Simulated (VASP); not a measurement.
OSZICAR of a VASP run on a slab of silicon on fluorite-type HfO2, with vacuum:

File OSZICAR:
```
...
  43 F= -.11796337E+03 E0= -.11796485E+03  d E =-.716918E-03
       N       E                     dE             d eps       ncg     rms          rms(c)
DAV:   1    -0.117963414324E+03   -0.38751E-04   -0.48710E-02   760   0.113E+00    0.522E-02
DAV:   2    -0.117963529922E+03   -0.11560E-03   -0.15881E-03   888   0.183E-01    0.389E-02
DAV:   3    -0.117964018112E+03   -0.48819E-03   -0.81911E-03  1080   0.168E-01    0.116E-01
DAV:   4    -0.117963476874E+03    0.54124E-03   -0.42738E-03   928   0.110E-01    0.183E-02
DAV:   5    -0.117963472394E+03    0.44801E-05   -0.39032E-05   816   0.291E-02
  44 F= -.11796347E+03 E0= -.11796495E+03  d E =-.814412E-03
       N       E                     dE             d eps       ncg     rms          rms(c)
DAV:   1    -0.117963739006E+03   -0.26213E-03   -0.19115E-02   744   0.654E-01    0.516E-02
DAV:   2    -0.117963773354E+03   -0.34348E-04   -0.51054E-04   832   0.105E-01    0.305E-02
DAV:   3    -0.117963982601E+03   -0.20925E-03   -0.24750E-03   856   0.882E-02    0.746E-02
DAV:   4    -0.117963775135E+03    0.20747E-03   -0.28591E-03   752   0.871E-02    0.216E-02
DAV:   5    -0.117963766644E+03    0.84915E-05   -0.11112E-04   648   0.285E-02    0.702E-03
DAV:   6    -0.117963766646E+03   -0.20914E-08   -0.58478E-06   496   0.140E-02
  45 F= -.11796377E+03 E0= -.11796524E+03  d E =-.294252E-03
       N       E                     dE             d eps       ncg     rms          rms(c)
DAV:   1    -0.117963931678E+03   -0.16503E-03   -0.97533E-02   736   0.148E+00    0.117E-01
DAV:   2    -0.117964105000E+03   -0.17332E-03   -0.25275E-03   872   0.239E-01    0.653E-02
DAV:   3    -0.117964102177E+03    0.28230E-05   -0.39704E-04   984   0.926E-02    0.432E-02
DAV:   4    -0.117964812727E+03   -0.71055E-03   -0.86064E-03  1064   0.159E-01    0.132E-01
DAV:   5    -0.117964086975E+03    0.72575E-03   -0.72866E-03   900   0.140E-01    0.181E-02
DAV:   6    -0.117964082469E+03    0.45068E-05   -0.68316E-05   728   0.340E-02
  46 F= -.11796408E+03 E0= -.11796556E+03  d E =-.610074E-03
       N       E                     dE             d eps       ncg     rms          rms(c)
DAV:   1    -0.117964311937E+03   -0.22496E-03   -0.53185E-02   752   0.109E+00    0.505E-02
DAV:   2    -0.117964569830E+03   -0.25789E-03   -0.30250E-03   880   0.178E-01    0.706E-02
DAV:   3    -0.117964560471E+03    0.93590E-05   -0.63511E-03   944   0.135E-01    0.667E-02
DAV:   4    -0.117964387630E+03    0.17284E-03   -0.14008E-03   744   0.709E-02    0.153E-02
DAV:   5    -0.117964385927E+03    0.17025E-05   -0.44461E-05   920   0.292E-02
  47 F= -.11796439E+03 E0= -.11796586E+03  d E =-.303459E-03
       N       E                     dE             d eps       ncg     rms          rms(c)
DAV:   1    -0.117964429516E+03   -0.41886E-04   -0.11735E-01   752   0.162E+00    0.753E-02
DAV:   2    -0.117965024280E+03   -0.59476E-03   -0.70324E-03   880   0.269E-01    0.109E-01
DAV:   3    -0.117964965524E+03    0.58756E-04   -0.14438E-02   944   0.203E-01    0.981E-02
DAV:   4    -0.117964593321E+03    0.37220E-03   -0.29435E-03   924   0.103E-01    0.238E-02
DAV:   5    -0.117964587664E+03    0.56570E-05   -0.10344E-04   952   0.437E-02    0.106E-02
DAV:   6    -0.117964586569E+03    0.10953E-05   -0.98439E-06   600   0.211E-02
  48 F= -.11796459E+03 E0= -.11796606E+03  d E =-.504100E-03
       N       E                     dE             d eps       ncg     rms          rms(c)
DAV:   1    -0.117964697187E+03   -0.10952E-03   -0.11505E-01   752   0.165E+00    0.759E-02
DAV:   2    -0.117964856831E+03   -0.15964E-03   -0.22836E-03   864   0.245E-01    0.393E-02
DAV:   3    -0.117965591942E+03   -0.73511E-03   -0.95164E-03   968   0.185E-01    0.136E-01
DAV:   4    -0.117964837566E+03    0.75438E-03   -0.93599E-03   968   0.174E-01    0.315E-02
DAV:   5    -0.117964808466E+03    0.29100E-04   -0.18588E-04   816   0.360E-02    0.151E-02
DAV:   6    -0.117964804254E+03    0.42121E-05   -0.24774E-05   688   0.281E-02
  49 F= -.11796480E+03 E0= -.11796624E+03  d E =-.217686E-03
       N       E                     dE             d eps       ncg     rms          rms(c)
DAV:   1    -0.117964801443E+03    0.70236E-05   -0.98096E-03   808   0.485E-01    0.232E-02
DAV:   2    -0.117964814243E+03   -0.12800E-04   -0.18782E-04   880   0.723E-02    0.111E-02
DAV:   3    -0.117964879429E+03   -0.65186E-04   -0.80689E-04   680   0.533E-02    0.409E-02
DAV:   4    -0.117964812882E+03    0.66547E-04   -0.81975E-04   632   0.500E-02    0.930E-03
DAV:   5    -0.117964810919E+03    0.19628E-05   -0.13801E-05   564   0.113E-02
  50 F= -.11796481E+03 E0= -.11796625E+03  d E =-.224350E-03
       N       E                     dE             d eps       ncg     rms          rms(c)
DAV:   1    -0.117964866187E+03   -0.53306E-04   -0.66611E-02   752   0.122E+00    0.490E-02
DAV:   2    -0.117965165173E+03   -0.29899E-03   -0.33268E-03   880   0.186E-01    0.729E-02
DAV:   3    -0.117965100806E+03    0.64368E-04   -0.55413E-03   984   0.123E-01    0.589E-02
DAV:   4    -0.117964971610E+03    0.12920E-03   -0.12706E-03   844   0.659E-02    0.168E-02
DAV:   5    -0.117964969587E+03    0.20228E-05   -0.47011E-05   888   0.324E-02
  51 F= -.11796497E+03 E0= -.11796636E+03  d E =-.158668E-03
       N       E                     dE             d eps       ncg     rms          rms(c)
DAV:   1    -0.117964955724E+03    0.15885E-04   -0.58553E-02   752   0.114E+00    0.484E-02
DAV:   2    -0.117965265575E+03   -0.30985E-03   -0.34492E-03   888   0.183E-01    0.763E-02
DAV:   3    -0.117965160211E+03    0.10536E-03   -0.54956E-03   976   0.123E-01    0.556E-02
DAV:   4    -0.117965049495E+03    0.11072E-03   -0.10366E-03   832   0.625E-02    0.164E-02
DAV:   5    -0.117965048489E+03    0.10059E-05   -0.41046E-05   872   0.309E-02
  52 F= -.11796505E+03 E0= -.11796639E+03  d E =-.237570E-03
       N       E                     dE             d eps       ncg     rms          rms(c)
DAV:   1    -0.117964715164E+03    0.33433E-03   -0.23357E-01   752   0.229E+00    0.944E-02
DAV:   2    -0.117965894269E+03   -0.11791E-02   -0.13041E-02   880   0.361E-01    0.146E-01
DAV:   3    -0.117965538718E+03    0.35555E-03   -0.21030E-02   984   0.240E-01    0.111E-01
DAV:   4    -0.117965098136E+03    0.44058E-03   -0.43940E-03   984   0.124E-01    0.320E-02
DAV:   5    -0.117965091735E+03    0.64001E-05   -0.14073E-04   920   0.557E-02    0.145E-02
DAV:   6    -0.117965091471E+03    0.26453E-06   -0.16926E-05   680   0.220E-02
  53 F= -.11796509E+03 E0= -.11796636E+03  d E =-.280552E-03
       N       E                     dE             d eps       ncg     rms          rms(c)
DAV:   1    -0.117964997349E+03    0.94387E-04   -0.62133E-02   752   0.118E+00    0.465E-02
DAV:   2    -0.117965200846E+03   -0.20350E-03   -0.22687E-03   840   0.170E-01    0.559E-02
DAV:   3    -0.117965278581E+03   -0.77735E-04   -0.47884E-03  1024   0.113E-01    0.668E-02
DAV:   4    -0.117965103712E+03    0.17487E-03   -0.17091E-03   736   0.730E-02    0.167E-02
DAV:   5    -0.117965104243E+03   -0.53185E-06   -0.57184E-05   832   0.367E-02
  54 F= -.11796510E+03 E0= -.11796641E+03  d E =-.293325E-03
       N       E                     dE             d eps       ncg     rms          rms(c)
DAV:   1    -0.117965083884E+03    0.19827E-04   -0.16811E-02   752   0.614E-01    0.233E-02
DAV:   2    -0.117965177957E+03   -0.94073E-04   -0.10433E-03   864   0.969E-02    0.427E-02
DAV:   3    -0.117965130058E+03    0.47899E-04   -0.14040E-03   784   0.612E-02    0.233E-02
DAV:   4    -0.117965110215E+03    0.19843E-04   -0.19841E-04   616   0.273E-02    0.778E-03
DAV:   5    -0.117965109279E+03    0.93658E-06   -0.98237E-06   476   0.157E-02
  55 F= -.11796511E+03 E0= -.11796639E+03  d E =-.298360E-03
       N       E                     dE             d eps       ncg     rms          rms(c)
DAV:   1    -0.117965249198E+03   -0.13898E-03   -0.21067E-02   704   0.670E-01    0.601E-02
DAV:   2    -0.117965461124E+03   -0.21193E-03   -0.30940E-03   976   0.214E-01    0.847E-02
DAV:   3    -0.117965276924E+03    0.18420E-03   -0.46430E-03   928   0.130E-01    0.485E-02
DAV:   4    -0.117965214061E+03    0.62862E-04   -0.55750E-04   968   0.826E-02    0.178E-02
DAV:   5    -0.117965212970E+03    0.10913E-05   -0.56138E-05   864   0.440E-02
  56 F= -.11796521E+03 E0= -.11796650E+03  d E =-.103691E-03
       N       E                     dE             d eps       ncg     rms          rms(c)
DAV:   1    -0.117965217558E+03   -0.34970E-05   -0.32879E-04   768   0.830E-02    0.864E-03
DAV:   2    -0.117965232708E+03   -0.15149E-04   -0.19918E-04   624   0.366E-02    0.208E-02
DAV:   3    -0.117965219149E+03    0.13559E-04   -0.33761E-04   624   0.328E-02    0.106E-02
DAV:   4    -0.117965215198E+03    0.39513E-05   -0.20683E-05   552   0.187E-02
  57 F= -.11796522E+03 E0= -.11796650E+03  d E =-.105919E-03
       N       E                     dE             d eps       ncg     rms          rms(c)
DAV:   1    -0.117965287382E+03   -0.68233E-04   -0.34484E-02   736   0.942E-01    0.659E-02
DAV:   2    -0.117965472947E+03   -0.18557E-03   -0.21103E-03   896   0.150E-01    0.605E-02
DAV:   3    -0.117965907649E+03   -0.43470E-03   -0.11049E-02  1080   0.166E-01    0.120E-01
DAV:   4    -0.117965340515E+03    0.56713E-03   -0.51614E-03   824   0.116E-01    0.135E-02
DAV:   5    -0.117965341663E+03   -0.11485E-05   -0.44228E-05   896   0.360E-02
  58 F= -.11796534E+03 E0= -.11796664E+03  d E =-.126466E-03
```

Question: Which electronic solver shows in the log?

Answer: It is blocked Davidson (ALGO = Normal, or the opening steps of other solvers). The INCAR had ALGO = Normal.

Question: Can the final energy be trusted as converged?

Answer: Only in part. Self-consistency was reached and the forces fell below the set limit, but one run can't show whether the energy is converged with the cutoff and k-mesh. It stopped with EDIFF = 1E-5, NELM = 100, NSW = 70 and EDIFFG = -0.03 after 58 ionic steps (PBE GGA, plane waves, VASP's PBE PAW potentials (set 64)).

The cell is a stack of two materials on one in-plane lattice, that of silicon, to which the HfO2 is strongly stretched. Only the atoms were relaxed; the cell was held fixed, so the energy is that of a strained slab.
